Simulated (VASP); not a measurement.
A convergence study with VASP on SiRu (space group Pm-3m): one setting is varied, all else stays as given below, so the limit is that of these other settings.

```yaml
crystal:
  lattice:
    - [2.91612, 0.00000, 0.00000]
    - [0.00000, 2.91612, 0.00000]
    - [0.00000, 0.00000, 2.91612]
  atoms:
    - { symbol: Si, position: [0.50000, 0.50000, 0.50000] }
    - { symbol: Ru, position: [0.00000, 0.00000, 0.00000] }
```

Computed with PBE GGA, VASP's PBE PAW potentials (set 64) (plane waves; VASP). The tightest run used: 550 eV cut-off, 22×22×22 Γ-centred mesh, first-order Methfessel-Paxton smearing of 0.10 eV, potentials Si Ru_pv.

The reference is 22×22×22 mesh, which took about 2 core-minutes. The timings are rough (shared machines, no repeats); factors under 2 mean little.

Of the settings 1×1×1 mesh; 2×2×2 mesh; 3×3×3 mesh; 4×4×4 mesh; 5×5×5 mesh; 6×6×6 mesh; 7×7×7 mesh; 8×8×8 mesh; 9×9×9 mesh; 10×10×10 mesh; 11×11×11 mesh; 12×12×12 mesh; 13×13×13 mesh; 14×14×14 mesh; 15×15×15 mesh; 16×16×16 mesh; 17×17×17 mesh; 18×18×18 mesh; 19×19×19 mesh; 20×20×20 mesh; 21×21×21 mesh; 22×22×22 mesh, which is the lowest that keeps the difference from the reference in E (eV/atom) within 0.01 from there on, and what does it cost?

8×8×8 mesh; its cost over the reference is about 1/7.
```csv
setting,difference in E (eV/atom),cost over the reference
1×1×1 mesh,4.9410,about 1/8
2×2×2 mesh,0.3464,about 1/20
3×3×3 mesh,0.0632,about 1/20
4×4×4 mesh,0.0957,about 1/10
5×5×5 mesh,0.0019,about 1/20
6×6×6 mesh,0.0047,about 1/10
7×7×7 mesh,0.0221,about 1/10
8×8×8 mesh,0.0033,about 1/7
9×9×9 mesh,0.0047,about 1/8
10×10×10 mesh,0.0037,about 1/5
11×11×11 mesh,0.0040,about 1/5
12×12×12 mesh,0.0031,about 1/3
13×13×13 mesh,0.0001,about 1/4
14×14×14 mesh,0.0011,about 1/2
15×15×15 mesh,0.0005,about 1/2
16×16×16 mesh,0.0019,about 1/2
17×17×17 mesh,0.0002,about 1/2
18×18×18 mesh,0.0000,within a factor of 2
19×19×19 mesh,0.0006,within a factor of 2
20×20×20 mesh,0.0004,within a factor of 2
21×21×21 mesh,0.0003,within a factor of 2
22×22×22 mesh,0.0000,reference
```

Left out are rungs that failed or repeat a setting and relaxations that didn't move; long series are thinned to 24 rows.

The structure comes from a computed database's SiRu entry (Pm-3m); how it stands against other phases isn't given here. The cell was not relaxed at this level.
